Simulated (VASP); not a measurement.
Computed with LDA (Ceperley-Alder, Perdew-Zunger), VASP's LDA PAW potentials (set 64) (plane waves; VASP).

VASP ran on this input.

KPOINTS:
```
Regular mesh
0
G
 10 10 5
0 0 0
```

**INCAR**
```
# general
SYSTEM = S
PREC   = Accurate
ENCUT  = 300
LREAL  = .FALSE.   # projection in real space or not
LASPH  = .TRUE.

# electronic loop
EDIFF  = 1E-6
NELM   = 100
ALGO   = Normal   # blocked Davidson

# smearing
ISMEAR = -1   # Fermi-Dirac
SIGMA  = 0.136   # width (eV)

# ions
ISIF   = 2

# output
LWAVE  = .FALSE.
LCHARG = .FALSE.
```

**POSCAR**
```
S
1.0
  2.8279580000   0.0000000000   0.0000000000
 -1.4139790000   2.4490840000   0.0000000000
  0.0000000000   0.0000000000   4.5914560000
S
2
Cart
 -0.0283417951   1.6520981866   1.0963800039
  1.4423207951   0.7969858134   3.4950759961
```

POTCAR, in this order: S (LDA.64 set). Program: vasp_std.

Question: Estimate the energy per atom (σ→0), pressure, largest force, band gap (on the k-mesh).

Answer: 
```json
{
 "energy per atom (σ→0)": "-3.673 eV/atom",
 "band gap (on the k-mesh)": "none (metal, semimetal or under 0.01 eV)",
 "pressure": "-61.4 kbar",
 "largest_force": "0.247 eV/Å"
}
```

**OSZICAR**
```
...
DAV:   4    -0.740821035803E+01   -0.95052E-02   -0.94942E-02  6108   0.275E+00
DAV:   5    -0.740832105544E+01   -0.11070E-03   -0.11065E-03  5876   0.253E-01    0.105E+01
DAV:   6    -0.739834135040E+01    0.99797E-02   -0.12310E-02  5740   0.740E-01    0.620E+00
DAV:   7    -0.739646230229E+01    0.18790E-02   -0.16308E-02  5434   0.855E-01    0.204E-01
DAV:   8    -0.739616935262E+01    0.29295E-03   -0.11159E-03  5704   0.245E-01    0.277E-02
DAV:   9    -0.739616901039E+01    0.34223E-06   -0.22830E-05  5842   0.385E-02    0.112E-02
DAV:  10    -0.739616904807E+01   -0.37678E-07   -0.79577E-07  3594   0.754E-03
   1 F= -.73961690E+01 E0= -.73452370E+01  d E =-.101864E+00
```

The structure was generated: S was put into an ordered model structure, which need not be its known phase. The cell was not relaxed at this level, atoms are displaced from their ideal sites. The run is one of a series of settings (GGA removed, POTCAR S (LDA.64 set) against the base run), some of them coarse on purpose.
